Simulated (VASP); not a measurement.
A convergence study with VASP on Ti (hcp): a few settings are varied, all else stays as given below, so the limit is that of these other settings. The cell's lengths are 1 % over those of the tabulated start and one atom is moved, so it is off equilibrium.

```yaml
crystal:
  lattice:
    - [1.48975, -2.58032, 0.00000]
    - [1.48975, 2.58032, 0.00000]
    - [0.00000, 0.00000, 4.72680]
  atoms:
    - { symbol: Ti, position: [0.33333, 0.66667, 0.25000] }
    - { symbol: Ti, position: [0.68701, 0.35367, 0.75000] }
```

Computed with PBEsol GGA, VASP's PBE PAW potentials (set 64) (plane waves; VASP 6.6.1). The last row used: ADDGRID = .TRUE., 500 eV cut-off, 16×16×9 Γ-centred mesh, first-order Methfessel-Paxton smearing of 0.10 eV, potentials Ti_sv.

```csv
setting,E (eV/atom),pressure (GPa),largest force (eV/Å),plane waves
"ADDGRID = unset, ENCUT = 200, PREC = Low",-8.1608,-48.72,0.119,248
"ADDGRID = unset, ENCUT = 200, PREC = Normal",[?],-48.72,0.122,248
"ADDGRID = .TRUE., ENCUT = 200, PREC = Normal",-8.1608,-48.71,0.122,248
"ADDGRID = .TRUE., ENCUT = 200, PREC = Accurate",-8.1818,-48.11,0.122,248
"ADDGRID = unset, ENCUT = 300, PREC = Low",-8.2825,-8.84,0.093,446
"ADDGRID = unset, ENCUT = 300, PREC = Normal",[?],-8.84,[?],446
"ADDGRID = .TRUE., ENCUT = 300, PREC = Normal",-8.2818,-8.84,0.094,446
"ADDGRID = .TRUE., ENCUT = 300, PREC = Accurate",-8.2815,-8.87,0.094,446
"ADDGRID = unset, ENCUT = 400, PREC = Low",-8.2894,-9.39,0.091,683
"ADDGRID = unset, ENCUT = 400, PREC = Normal",-8.2888,-9.39,0.092,683
"ADDGRID = .TRUE., ENCUT = 400, PREC = Normal",-8.2888,-9.40,0.093,683
"ADDGRID = .TRUE., ENCUT = 400, PREC = Accurate",-8.2887,-9.40,0.093,683
"ADDGRID = unset, ENCUT = 500, PREC = Low",-8.2961,-8.76,0.091,947
"ADDGRID = unset, ENCUT = 500, PREC = Normal",-8.2955,-8.77,0.093,947
"ADDGRID = .TRUE., ENCUT = 500, PREC = Normal",-8.2954,-8.77,0.093,947
"ADDGRID = .TRUE., ENCUT = 500, PREC = Accurate",-8.2954,-8.77,0.093,947
```

Q: Complete the blanks.

A: 
- ADDGRID = unset, ENCUT = 300, PREC = Normal, E (eV/atom): -8.2817
- ADDGRID = unset, ENCUT = 300, PREC = Normal, largest force (eV/Å): 0.095
- ADDGRID = unset, ENCUT = 200, PREC = Normal, E (eV/atom): -8.1607

Left out are rungs that failed or repeat a setting and relaxations that didn't move; long series are thinned to 24 rows.

The compound is Ti in the hcp structure. The cell was not relaxed at this level, it is distorted from the ideal structure.
